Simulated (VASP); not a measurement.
Set up for, but not run with, the HSE06 screened hybrid (exact exchange on a k-mesh reduced by 3x3x1) with D3 dispersion (Becke-Johnson damping), VASP's PBE PAW potentials (set 64) (plane waves; VASP).

A VASP calculation is set up with these files.

**POSCAR**
```
MoTe2, 1 layers
1
    3.5022703207    -0.0000000000     0.0000000000
   -1.7511351604     3.0330546703     0.0000000000
   -0.0000000000    -0.0000000000    19.8006428961
Te Mo
2 1
Direct
  0.3333330000   0.6666670000   0.5915833216
  0.3333330000   0.6666670000   0.4084166784
  0.6666670000   0.3333330000   0.5000000000
```

**KPOINTS**
```
Automatic mesh
0
Gamma
12 12 1
0 0 0
```

### INCAR
```
! general
SYSTEM   = MoTe2, 1 layers
PREC     = Normal
ENCUT    = 400   ! plane-wave cut-off (eV)
LREAL    = .False.   ! projection in real space or not
LASPH    = .True.   ! aspherical one-centre terms
ISYM     = 3
SYMPREC  = 1E-4

! electronic loop
EDIFF    = 1E-5   ! SCF stop (eV)
NELM     = 50
NELMIN   = 4
ALGO     = Normal
LMAXMIX  = 4   ! l cut-off of mixed one-centre charges

! smearing
ISMEAR   = 0
SIGMA    = 0.05

! functional
GGA      = PE
IVDW     = 12   ! D3, Becke-Johnson
LHFCALC  = .True.
AEXX     = 0.25
HFSCREEN = 0.2   ! 1/Angstrom
PRECFOCK = Fast

! ions
ISIF     = 0

! output
LWAVE    = .False.
LCHARG   = .False.
LVHAR    = .True.

! other
NKREDX   = 3
NKREDY   = 3
```

POTCAR, in this order: Te Mo (PBE.64 set). Program: vasp_std. Read from the step before: WAVECAR.

What VASP printed:

### stdout
```
 POSCAR found type information on POSCAR TeMo
 POSCAR found :  2 types and       3 ions
 Reading from existing POTCAR
 Reading from existing POTCAR

 -----------------------------------------------------------------------------
|                                                                             |
|     EEEEEEE  RRRRRR   RRRRRR   OOOOOOO  RRRRRR      ###     ###     ###     |
|     E        R     R  R     R  O     O  R     R     ###     ###     ###     |
|     E        R     R  R     R  O     O  R     R     ###     ###     ###     |
|     EEEEE    RRRRRR   RRRRRR   O     O  RRRRRR       #       #       #      |
|     E        R   R    R   R    O     O  R   R                               |
|     E        R    R   R    R   O     O  R    R      ###     ###     ###     |
|     EEEEEEE  R     R  R     R  OOOOOOO  R     R     ###     ###     ###     |
|                                                                             |
|     Unsupported xc functional, please specify VDW_S6, VDW_S8, VDW_A1        |
|     and VDW_A2 in the INCAR file.                                           |
|                                                                             |
|       ---->  I REFUSE TO CONTINUE WITH THIS SICK JOB ... BYE!!! <----       |
|                                                                             |
 -----------------------------------------------------------------------------
```

VASP stops with an error: Unsupported xc functional, please specify VDW_S6, VDW_S8, VDW_A1 and VDW_A2 in the INCAR file. ----> I REFUSE TO CONTINUE WITH THIS SICK JOB ... BYE!!! <----

The input asks for exact exchange on a reduced mesh (NKRED), but the run stops before any electronic step.

The cell is a sheet with vacuum, built from MoTe2 (2H layered).
